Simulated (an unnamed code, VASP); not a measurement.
## SiC (SiC strained to the junction's net): VASP beside the unnamed code

Wanted: the spread between two codes on one cell, functional and k mesh. The cell is generated by rule, not measured, and may not be a known phase. The structure shown is the end of the unnamed-code relaxation below.

Calculated with the unnamed code; plane waves, with VASP 6.6.1 beside it; PBE with D3(BJ).

## (1) The starting structure

Symmetry: R3m, No. 160, trigonal system. The conventional cell has a = 3.120 Å, b = 3.120 Å, c = 7.511 Å, α = 90.00°, β = 90.00°, γ = 120.00°. Si has 4 C at 1.89 to 1.90 Å nearest. Nearest to C lie 4 Si at 1.89 to 1.90 Å. Farther neighbours are not listed.

## (2) the unnamed code: relaxation, PBE with D3(BJ)

The unnamed code runs on its default PAW (the set named soft_2) files.

This run makes the geometry at which the two programs are then compared.

File input.yaml:

```yaml
crystal:
  lattice:
    - [3.12, 0.0, 0.0]
    - [-1.56, 2.7019992598, 0.0]
    - [0.0, 0.0, 7.5471647149]
  atoms:
    - { symbol: Si, position: [0.0, 0.0, 0.0] }
    - { symbol: C, position: [0.0, 0.0, 0.25] }
    - { symbol: Si, position: [0.3333333333, 0.6666666667, 0.3333333333] }
    - { symbol: C, position: [0.3333333333, 0.6666666667, 0.5833333333] }
    - { symbol: Si, position: [0.6666666667, 0.3333333333, 0.6666666667] }
    - { symbol: C, position: [0.6666666667, 0.3333333333, 0.9166666667] }
kpoints:
  mp_grid: { grid: [12, 12, 4] }
scf:
  occupations: { method: fermi_dirac, width: 0.1 }
  max_iter: 150
hamiltonian:
  xc: pbe
  dispersion: d3bj
relax:
  f_tol: 0.01
  max_steps: 40
  cell: { fix: [a, b, angles] }
```

Command:

```bash
$ dft run input.yaml --threads 4 --pin off --max-ram 16384MiB --backend cpu --events-out ev --progress --plain --runs-dir out
```

Numbers of over 12 decimals in the logs are rounded to 6 here.

Log:

```text
Engine: dft, aarch64-unknown-linux-gnu
Pseudopotentials: kind: paw
Pseudopotential: Si, paw, valence charge 4, recommended cutoff 420 eV (normal), Si.paw
Pseudopotential: C, paw, valence charge 4, recommended cutoff 420 eV (normal), C.paw
Functional definition: PBE
  parameter kappa = 0.804
  parameter beta = 0.066725
  exchange = pbe_x(kappa = kappa, mu = beta*pi^2/3)
  correlation = pbe_c(beta = beta)
Crystal: 6 atoms, lattice volume = 63.624 Å³
Basis set: ecut = 420 eV, 1249 PW (Γ), exchange–correlation on 48×48×108 points (8 copies of the dense FFT grid, shifted against one another)
Bands: 18, of which v1, the nominal top of the filled ones, is band 12 counted from 1 (11 counted from 0)
Symmetry: 18 space group operations
Space group: R3m (ITA 160), of the structure as read, at distance tolerance 4.0e-5 Å
k-points: 69 of 576 (time reversal used)
Non-local potential: Si, projectors of the file, l = 0: 2, l = 1: 2, l = 2: 2
Non-local potential: C, projectors of the file, l = 0: 2, l = 1: 2, l = 2: 1
PAW form: soft (Blöchl's): semilocal exchange-correlation on the pseudo side does not see the compensation charge
PAW one-centre angular grid: Si, 110 points (default); XC on 64 Gauss nodes
PAW one-centre angular grid: C, 110 points (default); XC on 64 Gauss nodes
Initial density: superposition of atomic densities (neutral atoms: chi_scale 0, normalization atom), corrected by the library's trained network
Initial wavefunctions: pseudopotential atomic-orbital guess
Functional: x = pbe(κ = 0.804, μ = 0.219515), c = pbe(β = 0.066725)
SCF iter   1: F=—  HF=-2663.229099 eV  |F-HF|=—  |Δ(HF+E_count)|=         —  Δρ=2.46e-3  dr2=4.18e-3  ethr=1.77e-3  ⟨swp⟩=5.8  Hψ=7168  notcnv=0
preconditioner: auto → none  [insulator: Δε(μ)=1.309 eV  Ē_g=11.781 eV  σ=0.100 eV  W_gap=1.00  n_scr=4 (ndim 8)  ℏωp=22.8 eV  f_vac=0.000  D(μ)=0.00/eV (n_scr^D=0)  ε∞_Penn≈4.7]
SCF iter   2: F=—  HF=-2663.228988 eV  |F-HF|=—  |Δ(HF+E_count)|=   1.11e-4  Δρ=5.59e-4  dr2=6.34e-5  ethr=1.74e-5  ⟨swp⟩=2.3  Hψ=2591  notcnv=0
SCF iter   3: F=—  HF=-2663.229141 eV  |F-HF|=—  |Δ(HF+E_count)|=   1.53e-4  Δρ=2.60e-4  dr2=1.29e-5  ethr=2.64e-7  ⟨swp⟩=2.8  Hψ=1990  notcnv=0
iter 4 did not close the SCF: its close was put off for the readings that it lacked (scf_convergence_deferred on its scf_iter line)
SCF iter   4: F=-2663.229188 eV  HF=-2663.229187 eV  |F-HF|=1.97e-7  |Δ(HF+E_count)|=   4.65e-5  Δρ=1.39e-5  dr2=5.39e-8  ethr=5.38e-8  ⟨swp⟩=2.0  Hψ=1948  notcnv=0
iter 5 did not close the SCF: its close was put off for the readings that it lacked (scf_convergence_deferred on its scf_iter line)
SCF iter   5: F=-2663.229188 eV  HF=-2663.229188 eV  |F-HF|=9.10e-10  |Δ(HF+E_count)|=   2.24e-7  Δρ=1.51e-6  dr2=9.29e-10  ethr=2.25e-10  ⟨swp⟩=2.0  Hψ=1978  notcnv=0
SCF iter   6: F=-2663.229188 eV  HF=-2663.229188 eV  |F-HF|=2.73e-11  |Δ(HF+E_count)|=   1.07e-9  Δρ=2.27e-7  dr2=2.04e-11  ethr=3.87e-12  ⟨swp⟩=1.5  Hψ=3487  notcnv=0
SCF 1 converged in 6 iterations: F = -2663.229188 eV  dr2 = 2.04e-11
  greatest PAW one-centre occupation: 0.642 electrons in one spin orbital (limit 2), on the C atom at site 5 (counted from 0), in its partial waves of l = 0
relax step   1: F+E_penalty+E_count = -2663.22918754 eV  Δ(F+E_penalty+E_count) = +0.000e0 eV  max|allowed force component| = 1.096e-1 eV/Å  Δτ_max = 0.0000 Å  P = -6.420 GPa  Ω = 63.624 Å³  fix = [a, b, alpha, beta, gamma]  reactions: a -8.579, b -8.579 GPa  (6 SCF iters, dr2 threshold 1.00e-7 eV, accepted)
[...]
relax step   3: F+E_penalty+E_count = -2663.23309523 eV  Δ(F+E_penalty+E_count) = -7.899e-5 eV  max|allowed force component| = 1.437e-2 eV/Å  Δτ_max = 0.0005 Å  P = -5.427 GPa  Ω = 63.308 Å³  energy of the carried Pulay correction = +5.588e-4 eV  fix = [a, b, alpha, beta, gamma]  reactions: a -8.217, b -8.217 GPa  (6 SCF iters, dr2 threshold 5.44e-8 eV, accepted)
[...]
relax step   4: F+E_penalty+E_count = -2663.23309616 eV  Δ(F+E_penalty+E_count) = -9.300e-7 eV  max|allowed force component| = 3.170e-5 eV/Å  Δτ_max = 0.0003 Å  P = -5.465 GPa  Ω = 63.319 Å³  energy of the carried Pulay correction = +5.403e-4 eV  fix = [a, b, alpha, beta, gamma]  reactions: a -8.201, b -8.201 GPa  (6 SCF iters, dr2 threshold 5.85e-8 eV, accepted)
[...]
relax step   5: F+E_penalty+E_count = -2663.23261175 eV  Δ(F+E_penalty+E_count) = +4.844e-4 eV  max|allowed force component| = 2.531e-5 eV/Å  Δτ_max = 0.0000 Å  P = -5.479 GPa  Ω = 63.319 Å³  fix = [a, b, alpha, beta, gamma]  reactions: a -8.210, b -8.210 GPa  stress off target by 1.79e-2 GPa on what of the cell is left free  SCF on the basis re-selected at this cell (its energy is not comparable with the rows above)  (8 SCF iters)
basis re-selected at this cell: Δ(F+E_penalty+E_count) = +4.844e-4 eV, ΔP = -0.014 GPa vs the last step (what re-selecting the basis moved, of the pressure what is left beyond the Pulay correction that the steps carried, after the strain that the cell walked since its last selection, with what the two solves' SCF thresholds leave and, on support functions, any second-order correction that the steps lacked; it is no m [...]
SCF converged after 8 iterations
Free energy (F): -2663.232612 eV
Harris-Foulkes:  -2663.232612 eV  (|F-HF|=9.09e-13)
Internal energy: -2663.232551 eV  (E = F + TS)
E sigma→0 (E₀):  -2663.232582 eV
Entropy (-TS):   -0.000060 eV (-0.010 meV/atom)
Fermi energy:    10.020645 eV
--- Per-component energies (eV) ---
  E_band       = 81.387325
  E_kinetic    = 403.971565
  E_local      = -316.860107  (includes V_loc(G=0)·N_el)
  E_nonlocal   = 154.821632
  E_hartree    = 96.767185
  E_xc         = -315.449854
  E_vxc        = -326.729135  (∫ρ·V_xc dr)
  E_paw        = -1835.994324  (= ΣΔE_a)
  E_vpaw       = -27.351036  (= ΣTr[D̂ρ^β])
  E_aug_tail   = 0.000037  (compensation charges beyond the density's cutoff)
  E_ewald      = -848.717119
  E_disp       = -1.771565  (pairwise vdW)
  E_smearing   = -0.000060  (= −TS)
  E_closure    = 0.000000  (closes the sum)
  Σ components = -2663.232612   (vs F -2663.232612, Δ=0.00e0)
--- Forces (eV/Å), atoms counted from 1 ---
  atom   1  Si     0.00000000    -0.00000000    -0.00002519
  atom   2  C      0.00000000     0.00000000     0.00002542
  atom   3  Si     0.00000000    -0.00000000    -0.00002519
  atom   4  C      0.00000000     0.00000000     0.00002542
  atom   5  Si     0.00000000    -0.00000000    -0.00002519
  atom   6  C      0.00000000     0.00000000     0.00002542
  max |Σ_I F_I| component: 6.77e-7 eV/Å
--- Stress (GPa, compression-positive) ---
       -8.209651       0.000000       0.000000
       -0.000000      -8.209651       0.000000
        0.000000       0.000000      -0.017879
  P = ⅓ Tr σ = -5.4791 GPa (-54.791 kbar)
--- Relaxed structure (4 steps of the walk, 4 accepted, 1 SCFs on fresh bases) ---
  F+E_penalty+E_count = -2663.23261175 eV   max|allowed force component| = 2.531e-5 eV/Å   (the final SCF, on the basis selected at the relaxed cell)
  cell:  # Å, volume = 63.3185 Å³
    - [3.120000, 0, 0]
    - [-1.560000, 2.701999, 0]
    - [0, 0, 7.510881]
  atoms:
    - { symbol: Si, position: [-1.9827449572625114e-19, 0, -0.000553718] }
    - { symbol: C, position: [1.9827449572625118e-19, 0, 0.250554] }
    - { symbol: Si, position: [0.333333, 0.666667, 0.332780] }
    - { symbol: C, position: [0.333333, 0.666667, 0.583887] }
    - { symbol: Si, position: [0.666667, 0.333333, 0.666113] }
    - { symbol: C, position: [0.666667, 0.333333, 0.917220] }
```

Wall time 9.7 s (4 threads of Arm Neoverse V1, shared host); peak memory 0.43 GiB.

The column dr2 measures how far the density is from self-consistency, as an energy; F and HF (Harris–Foulkes) agree once it is small.

## (3) VASP: single point, PBE with D3(BJ)

The same cell, functional, mesh and smearing now go to VASP, with its own data sets.

Lines of VASP's logs that name or quote its potential files are left out.

File INCAR:

```
SYSTEM = SiC
PREC = Accurate
ENCUT = 600
EDIFF = 1E-06
NELM = 120
ISMEAR = -1
SIGMA = 0.1
LREAL = .FALSE.
ALGO = Normal
GGA = PE
IVDW = 12
NBANDS = 18
LORBIT = 11
LWAVE = .FALSE.
LCHARG = .FALSE.
ISIF = 2
LASPH = .TRUE.
GGA_COMPAT = .FALSE.
EFERMI = MIDGAP
KPAR = 2
```

File POSCAR:

```
SiC
1.0
    3.1200000000      0.0000000000      0.0000000000
   -1.5600000000      2.7019992598      0.0000000000
    0.0000000000      0.0000000000      7.5108809364
Si C
3 3
Direct
    0.0000000000      0.0000000000      0.9994462820
    0.3333333333      0.6666666667      0.3327796153
    0.6666666667      0.3333333333      0.6661129487
    0.0000000000      0.0000000000      0.2505537180
    0.3333333333      0.6666666667      0.5838870513
    0.6666666667      0.3333333333      0.9172203847
```

File KPOINTS:

```
Automatic mesh
0
Gamma
12 12 4
0 0 0
```

The projector-augmented-wave data sets are Si and C (PBE family, release 64).

Command:

```bash
$ mpirun -np 2 vasp_std
```

Log:

```text
[banner, memory and clock lines left out]
running    2 mpi-ranks, on    1 nodes
 distrk:  each k-point on    1 cores,    2 groups
 distr:  one band on    1 cores,    1 groups

 POSCAR found type information on POSCAR SiC
 POSCAR found :  2 types and       6 ions
 LDA part: xc-table for (Slater+PW92), standard interpolation
 POSCAR, INCAR and KPOINTS ok, starting setup
 FFT: planning ... GRIDC
 FFT: planning ... GRID_SOFT
 FFT: planning ... GRID
 WAVECAR not read
 entering main loop
       N       E                     dE             d eps       ncg     rms          rms(c)
DAV:   1     0.665490021837E+02    0.66549E+02   -0.12234E+04  2484   0.132E+03
DAV:   2    -0.454699847800E+02   -0.11202E+03   -0.10757E+03  3210   0.211E+02
DAV:   3    -0.505273093571E+02   -0.50573E+01   -0.50440E+01  3334   0.456E+01
DAV:   4    -0.505693406945E+02   -0.42031E-01   -0.41990E-01  3534   0.467E+00
DAV:   5    -0.505698413542E+02   -0.50066E-03   -0.50051E-03  3318   0.467E-01    0.149E+01
DAV:   6    -0.453059374625E+02    0.52639E+01   -0.17406E+01  3088   0.207E+01    0.660E+00
DAV:   7    -0.451906068926E+02    0.11533E+00   -0.13849E+00  3556   0.629E+00    0.294E+00
DAV:   8    -0.451679249714E+02    0.22682E-01   -0.75177E-02  2908   0.166E+00    0.753E-01
DAV:   9    -0.451666904029E+02    0.12346E-02   -0.11321E-02  3158   0.660E-01    0.145E-01
DAV:  10    -0.451670653500E+02   -0.37495E-03   -0.93419E-04  3266   0.184E-01    0.608E-02
DAV:  11    -0.451670964914E+02   -0.31141E-04   -0.15031E-04  3200   0.810E-02    0.130E-02
DAV:  12    -0.451670979961E+02   -0.15047E-05   -0.53662E-06  3140   0.153E-02    0.393E-03
DAV:  13    -0.451670985554E+02   -0.55933E-06   -0.38592E-07  1928   0.436E-03
   1 F= -.46938303E+02 E0= -.46938272E+02  d E =-.608776E-04
```

Hardware: 2 MPI ranks of Intel Xeon Platinum 8375C at 2.90GHz (Ice Lake), shared host.

From OUTCAR (step 3):

```text
ion  position               nearest neighbor table
   1  0.000  0.000  0.999-   4 1.89   6 1.90   6 1.90   6 1.90   2 3.08   3 3.08   2 3.08   3 3.08
                             2 3.08   3 3.08
   2  0.333  0.667  0.333-   5 1.89   4 1.90   4 1.90   4 1.90   1 3.08   1 3.08   1 3.08   3 3.08
                             3 3.08   3 3.08
   3  0.667  0.333  0.666-   6 1.89   5 1.90   5 1.90   5 1.90   1 3.08   1 3.08   1 3.08   2 3.08
                             2 3.08   2 3.08
   4  0.000  0.000  0.251-   1 1.89   2 1.90   2 1.90   2 1.90
   5  0.333  0.667  0.584-   2 1.89   3 1.90   3 1.90   3 1.90
   6  0.667  0.333  0.917-   3 1.89   1 1.90   1 1.90   1 1.90

  LATTYP: Found a hexagonal cell.
 ALAT       =     3.1200000000
 C/A-ratio  =     2.4073336335

 Subroutine GETGRP returns: Found  6 space group operations
 (whereof  6 operations were pure point group operations)

The static configuration has the point symmetry C_3v.

 Found     69 irreducible k-points:

   k-points           NKPTS =     69   k-points in BZ     NKDIM =     69   number of bands    NBANDS=     18

   dimension x,y,z NGX =    28 NGY =   28 NGZ =   60
   dimension x,y,z NGXF=    56 NGYF=   56 NGZF=  120

   ENCUT  =  600.0 eV  44.10 Ry    6.64 a.u.   6.23  6.23 15.00*2*pi/ulx,y,z

   NELECT =      24.0000    total number of electrons

 k-points in reciprocal lattice and weights: Automatic mesh
   0.00000000  0.00000000  0.00000000       0.002
   0.08333333  0.00000000  0.00000000       0.010
   0.16666667  0.00000000  0.00000000       0.010
   0.25000000  0.00000000  0.00000000       0.010
   0.33333333  0.00000000  0.00000000       0.010
   0.41666667  0.00000000  0.00000000       0.010
   0.50000000  0.00000000  0.00000000       0.005
   0.08333333  0.08333333  0.00000000       0.010
   0.16666667  0.08333333  0.00000000       0.021
[...]
0.33333333  0.25000000  0.50000000       0.021
   0.33333333  0.33333333  0.50000000       0.003

 average (electrostatic) potential at core
       1 -80.6469       2 -80.6469       3 -80.6469       4 -45.0666       5 -45.0666
       6 -45.0666

 E-fermi :   8.6734

 k-point     1 :       0.0000    0.0000    0.0000
  band No.  band energies     occupation
    ...
      8       6.9451      2.00000
      9       6.9451      2.00000
     10       7.8330      1.99955
     11       7.8330      1.99955
     12       7.9917      1.99781
     13      13.1629      0.00000
     14      13.1629      0.00000
     15      13.8212      0.00000
     16      14.9382      0.00000
     17      14.9383      0.00000
    ...

 k-point     2 :       0.0833    0.0000    0.0000
  band No.  band energies     occupation
    ...
      8       6.6793      2.00000
      9       7.0861      2.00000
     10       7.2380      2.00000
     11       7.6777      1.99991
     12       7.9094      1.99904
     13      13.3148      0.00000
     14      13.5692      0.00000
     15      14.1361      0.00000
     16      14.9189      0.00000
     17      14.9612      0.00000
    ...

 k-point     3 :       0.1667    0.0000    0.0000
  band No.  band energies     occupation
    ...
      8       5.8712      2.00000
      9       5.9762      2.00000
     10       6.9438      2.00000
     11       7.2991      2.00000
     12       7.6683      1.99991
     13      12.4937      0.00000
     14      13.8079      0.00000
     15      14.1648      0.00000
     16      15.3520      0.00000
     17      15.3523      0.00000
    ...

 Edisp (eV)   -1.77120

  Total      -3.32075    -3.32075    -0.06812     0.00000     0.00000     0.00000
  in kB     -84.02655   -84.02655    -1.72364     0.00000     0.00000     0.00000
  external pressure =      -56.59 kB  Pullay stress =        0.00 kB

  energy-cutoff  :      600.00
  volume of cell :       63.32
      direct lattice vectors                 reciprocal lattice vectors
     3.120000000  0.000000000  0.000000000     0.320512821  0.185048163  0.000000000
    -1.560000000  2.701999260  0.000000000     0.000000000  0.370096326  0.000000000
     0.000000000  0.000000000  7.510880936     0.000000000  0.000000000  0.133140175

 POSITION                                       TOTAL-FORCE (eV/Angst)
 -----------------------------------------------------------------------------------
      0.00000      0.00000      7.50672         0.000000     -0.000000      0.000205
     -0.00000      1.80133      2.49947        -0.000000     -0.000000      0.000205
      1.56000      0.90067      5.00310         0.000000     -0.000000      0.000205
      0.00000      0.00000      1.88188        -0.000000      0.000000     -0.000205
     -0.00000      1.80133      4.38551         0.000000      0.000000     -0.000205
      1.56000      0.90067      6.88913         0.000000      0.000000     -0.000205
 -----------------------------------------------------------------------------------
    total drift:                                0.000000     -0.000000      0.000042

  FREE ENERGIE OF THE ION-ELECTRON SYSTEM (eV)
  ---------------------------------------------------
  free  energy   TOTEN  =       -46.9383025005 eV

  energy  without entropy=      -46.9382416230  energy(sigma->0) =      -46.93827206

 total charge
# of ion       s       p       d       tot
------------------------------------------
    1        0.706   0.957   0.000   1.663
    2        0.706   0.957   0.000   1.663
    3        0.706   0.957   0.000   1.663
    4        0.834   1.691   0.000   2.524
    5        0.834   1.691   0.000   2.524
    6        0.834   1.691   0.000   2.524
--------------------------------------------------
tot          4.619   7.943   0.000  12.562

[... 3 further parts left out ...]
```

The run ends at a pressure of -5.66 GPa, with forces up to 2.0e-4 eV/Å.

## (4) Side by side

Known differences besides the potentials themselves: the cutoff is 420 eV in the unnamed code and 600 eV in VASP; the unnamed code's pressure holds a Pulay correction, VASP's none. Total energies have different zeros and are not compared.

The two programs side by side:

```csv
quantity,unnamed code,VASP,difference
pressure (GPa),-5.48,-5.66,+0.18
gap on the k mesh (eV),1.264,1.262,+0.002
```

A gap on the mesh is an upper bound, since the band edges may lie between its points.

## (5) What came out

```json
{"difference in gap on the k mesh (single point, PBE with D3(BJ))": "0.0024 eV"}
```

**Reading.** The difference in gap on the k mesh is 0.0024 eV (single point, PBE with D3(BJ)), within the 0.08 eV picked in this series as the mark of a large difference. 1 further pair of this series is not shown here. How closely two codes agree says nothing of how well the functional describes the real material.

[Lines on the potential files, build, host, timing and source positions are cut from VASP's logs without a mark.]

[Logs are printed without paths, hosts, clocks, repeated set-up lines and the standing remarks that a program may print on its own settings, such as how far it seeks lower states.]

[Hosts, paths, dates, database ids (printed as entryN), source tags and the programs' standing remarks are cut or masked in the printed files.]

[VASP runs that did not converge can be left out without a line of their own.]
